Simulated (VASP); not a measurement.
These are PBEsol GGA, VASP's PBE PAW potentials (set 64) (plane waves; VASP) values and carry that method's errors.

Gaps are without spin-orbit coupling.

- volume per atom = 25.55 Å³/atom
- band gap (over mesh and band path) = 4.04 eV
- smallest direct gap (over mesh and band path) = 4.04 eV

Problem. Which relaxed crystal gives these values?
(A) SiO2, P4_12_12 (92)
(B) ZnCl2, I-42d (122)
(C) BN, P6_3mc (186)
(D) AlGaSb2, R3m (160)

Solution. B, ZnCl2, I-42d (122)
